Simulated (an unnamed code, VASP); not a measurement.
One calculation of PbSeS, two programs

The input INCAR:

```
PREC = Accurate ; ENCUT = 520
EDIFF = 1E-6 ; ISMEAR = 0
SIGMA = 0.1 ; LREAL = False
LASPH = True ; NELM = 100
ALGO = Normal ; ISIF = 2
LWAVE = False ; LCHARG = False
LDIPOL = True ; IDIPOL = 3
DIPOL = 0.5 0.5 0.500 ; GGA = PE
IVDW = 12 ; NBANDS = 20
```

Contents of KPOINTS:

```
regular mesh
0
Gamma
  6 6 1
```

The input POSCAR:

```
PbSeS
1.0
    3.5135001600      0.0000000000      0.0000000000
   -1.7567500800      3.0427803948      0.0000000000
    0.0000000000      0.0000000000     32.0000000000
Pb S Se
1 1 1
Direct
    0.0000000000      0.0000000000      0.5000000000
    0.3333333333      0.6666666667      0.5465627191
    0.6666666667      0.3333333333      0.4534372809
```

Input for the unnamed code:

```yaml
crystal:
  lattice:
    - [3.51350016, 0.0, 0.0]
    - [-1.75675008, 3.0427803948, 0.0]
    - [0.0, 0.0, 32.0]
  atoms:
    - { symbol: Pb, position: [0.0, 0.0, 0.5] }
    - { symbol: S, position: [0.3333333333, 0.6666666667, 0.5465627191] }
    - { symbol: Se, position: [0.6666666667, 0.3333333333, 0.4534372809] }
  periodic: [true, true, false]
basis:
  ecutwfc: 420
kpoints:
  mp_grid: { grid: [6, 6, 1] }
hamiltonian:
  xc: pbe
  dispersion: d3bj
scf:
  occupations: { method: gaussian, width: 0.1 }
output:
  forces: true
  stress: true
  eigenvalues: true
```

The cell was built by a generator and needn't be a form met in nature.

Alike in both runs: task single point; functional PBE; dispersion D3(BJ); k mesh 6 × 6 × 1; occupations gaussian, width 0.1 eV; no spin polarisation.

|  | VASP | unnamed code |
| --- | --- | --- |
| version | VASP 6.6.1 | unnamed code |
| potentials or method | VASP PAW PBE potentials, release 64 (Pb_d, S, Se) | scalar-relativistic, plane waves, PAW |
| plane-wave cutoff (eV) | 520 | 420 |
| valence electrons in the cell | 26 | 36 |

VASP gave:

| Quantity | Value |
| --- | --- |
| gap on the k mesh at the Fermi level (eV) | 0.50 |
| least direct gap on the mesh (eV) | 0.96 |
| rms of the force components (eV/Å) | 1.866 |

Which values does the unnamed code return?

gap on the k mesh at the Fermi level (eV): 0.51; least direct gap on the mesh (eV): 0.97; rms of the force components (eV/Å): 1.853.

Atom by atom the forces differ by 0.021 eV/Å (rms over components). With one functional, cell and mesh, what is left measures potentials, basis and numerics. The two sets of potentials don't hold the same shells in valence.

Caveats: spin-orbit coupling is left out, which as a rule narrows the gap of such compounds by several tenths of an eV.
